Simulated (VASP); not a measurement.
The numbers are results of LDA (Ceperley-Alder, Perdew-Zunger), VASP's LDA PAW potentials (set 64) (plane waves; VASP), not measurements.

VASP ran on this input.

### INCAR
```
# general
SYSTEM =Sc
PREC   =Accurate
ENCUT  =500
LREAL  =F
LASPH  =T

# electronic loop
EDIFF  =1E-6
NELM   =100
ALGO   =Normal
LMAXMIX=4

# smearing
ISMEAR =1
SIGMA  =0.1

# ions
IBRION =2
NSW    =40
ISIF   =3
EDIFFG =-0.02
PSTRESS=450

# output
LWAVE  =F
LCHARG =F
```

POSCAR:
```
Sc
1
    1.4027324824    -2.4296036182     0.0000000000
    1.4027324824     2.4296036182    -0.0000000000
    0.0000000000     0.0000000000     4.4078202318
Sc
2
Direct
  0.3333330000   0.6666670000   0.2500000000
  0.6666670000   0.3333330000   0.7500000000
```

### KPOINTS
```
Automatic mesh
0
Gamma
15 15 8
0 0 0
```

POTCAR, in this order: Sc_sv (LDA.64 set). Program: vasp_std.

Question: Estimate the energy per atom (σ→0) and band gap (on the k-mesh).

Answer: 
```yaml
energy per atom (σ→0): -5.906 eV/atom
band gap (on the k-mesh): none (metal, semimetal or under 0.01 eV)
```

### OSZICAR
```
...
DAV:   5    -0.125366924108E+02   -0.43188E-02   -0.43192E-02  6789   0.277E+00    0.153E+01
DAV:   6    -0.119326662867E+02    0.60403E+00   -0.11147E+00  5121   0.170E+01    0.625E+00
DAV:   7    -0.118194641969E+02    0.11320E+00   -0.36006E-01  5212   0.902E+00    0.807E-01
DAV:   8    -0.118114284370E+02    0.80358E-02   -0.14748E-02  5782   0.196E+00    0.715E-02
DAV:   9    -0.118113914250E+02    0.37012E-04   -0.53787E-04  6181   0.430E-01    0.168E-02
DAV:  10    -0.118113995391E+02   -0.81141E-05   -0.15086E-05  6549   0.606E-02    0.445E-03
DAV:  11    -0.118113994745E+02    0.64545E-07   -0.23593E-07  2977   0.784E-03
   1 F= -.33728834E+01 E0= -.33727885E+01  d E =-.337288E+01
```

The compound is Sc in the hcp structure. It was relaxed first under an external pressure of 45 GPa, where real scandium has left the hcp phase. F and E0 in the last line of OSZICAR are enthalpies of the cell: they include the PV term from PSTRESS, which the energy per atom leaves out.
